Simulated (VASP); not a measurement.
Method: PBE GGA, VASP's PBE PAW potentials (set 64) (plane waves; VASP).

A VASP calculation is set up with these files.

**POSCAR**
```
CdTe
1.0
  0.0000000000   2.9359759658   2.9359759658
  2.9359759658   0.0000000000   2.9359759658
  2.9359759658   2.9359759658   0.0000000000
Cd Te
1 1
Cart
  0.0000000000   0.0000000000   0.0000000000
  1.4679879829   1.4679879829   1.4679879829
```

INCAR:
```
ALGO  =  Normal
EDIFF  =  1E-6
EDIFFG  =  -0.02
ENCUT  =  500
GGA  =  PE
IBRION  =  2
ISIF  =  3
ISMEAR  =  0
LASPH  =  .True.
LCHARG  =  .False.
LMAXMIX  =  4
LREAL  =  .False.
LWAVE  =  .False.
NELM  =  100
NSW  =  40
PREC  =  Accurate
PSTRESS  =  300
SIGMA  =  0.05
SYSTEM  =  CdTe
```

KPOINTS:
```
K-points
0
Gamma
  8 8 8
0 0 0
```

POTCAR, in this order: Cd Te (PBE.64 set). Program: vasp_std.

Unless said otherwise, spin-orbit coupling is left out, though it shifts the bands of the heavy elements here.

Task: What does the run give for the energy per atom (σ→0), pressure, band gap (on the k-mesh)?

Result: 
```
Quantity                           Value
------------------------  --------------
energy per atom (σ→0)     -1673 meV/atom
band gap (on the k-mesh)         1.70 eV
pressure                       30.10 GPa
```

### OSZICAR
```
...
DAV:   7    -0.334613675610E+01    0.23676E-01   -0.19064E-01   884   0.369E+00    0.216E+00
DAV:   8    -0.334547940590E+01    0.65735E-03   -0.20637E-02   794   0.223E+00    0.790E-01
DAV:   9    -0.334553752060E+01   -0.58115E-04   -0.17339E-03   824   0.447E-01    0.226E-01
DAV:  10    -0.334559120719E+01   -0.53687E-04   -0.13669E-04   895   0.118E-01    0.690E-02
DAV:  11    -0.334560937733E+01   -0.18170E-04   -0.40989E-05   814   0.710E-02    0.125E-02
DAV:  12    -0.334561140580E+01   -0.20285E-05   -0.45296E-06   929   0.281E-02    0.525E-03
DAV:  13    -0.334561188498E+01   -0.47918E-06   -0.11639E-06   683   0.857E-03
   1 F= 0.61319833E+01 E0= 0.61319833E+01  d E =0.613198E+01
```

The compound is CdTe in the zinc blende structure. It was relaxed first under an external pressure of 30 GPa. Zinc blende is hypothetical at this pressure: real CdTe changes to denser structures well below it, so the gap is that of the squeezed zinc blende cell only. The F and E0 in the last line of OSZICAR include the pressure-volume term, while the energy per atom in the table leaves it out.
